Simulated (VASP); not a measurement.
HfTaN3:

```
Hf Ta N
1.0
     3.45000    0.00000    0.00000
    -1.72500    2.98779    0.00000
     0.00000    0.00000    6.20000
Hf Ta N
1 1 3
Direct
  0.33333 0.66667 0.24500
  0.66667 0.33333 0.75500
  0.66667 0.33333 0.35500
  0.33333 0.66667 0.64500
  0.00000 0.00000 0.00000
```

The cell was built by a generator and needn't be a form met in nature.

- Program: VASP 6.6.1
- Task: relaxation of cell and atoms
- Functional: PBE
- Potentials or basis: VASP PAW PBE potentials, release 64 (Hf_pv, Ta_pv, N)
- Cutoff: 520 eV
- k mesh: 5 × 5 × 3
- Occupations: gaussian, width 0.15 eV
- Spin: no spin polarisation

At the start: pressure -23.1 GPa; volume 12.78 Å³/atom.

How do energy, volume and symmetry change on relaxing?

Over 12 steps the energy falls by 179.2 meV/atom and the volume is 11.33 Å³/atom (-11.4 %); space group P3m1 (No. 156, to 0.05 Å).

The path:
| step | energy change (eV) | largest force (eV/Å) | pressure (GPa) | volume (Å³) |
| --- | --- | --- | --- | --- |
| 1 | 0.0000 | 1.6112 | -23.13 | 63.91 |
| 2 | 1.0211 | 2.8984 | 68.10 | 48.31 |
| 3 | -0.6145 | 1.5662 | 0.49 | 57.30 |
| 4 | -0.6163 | 1.6075 | 1.62 | 57.03 |
| 5 | -0.8509 | 0.6795 | 2.73 | 56.09 |
| 6 | -0.8617 | 0.6224 | 3.53 | 55.84 |
| 7 | -0.8800 | 0.2990 | -4.54 | 57.58 |
| 8 | -0.8877 | 0.3555 | -1.93 | 56.95 |
| 9 | -0.8914 | 0.4621 | 1.15 | 56.53 |
| 10 | -0.8947 | 0.1433 | 0.00 | 56.70 |
| 11 | -0.8947 | 0.1392 | -0.01 | 56.69 |
| 12 | -0.8962 | 0.0439 | -0.03 | 56.64 |

Final structure:
```xyz
5
Lattice="3.4078 0.0000 0.0000 -1.7039 2.9513 0.0000 0.0000 0.0000 5.6318" Properties=species:S:1:pos:R:3 pbc="T T T"
Hf    0.0000    1.9675    1.3805
Ta    1.7039    0.9838    4.1718
N     1.7039    0.9838    2.0863
N     0.0000    1.9675    3.6898
N     0.0000    0.0000    5.5669
```

Caveat: the k mesh is coarse (spacing up to 0.42 Å⁻¹), so the values aren't converged.

The PBE cell relaxation behind this (5 atoms in its input) took 48 s (wall time) on one MPI rank of Intel Xeon Platinum 8488C (Sapphire Rapids). Command: `mpirun -np 1 vasp_std > vasp.out`. The host was shared with other jobs.
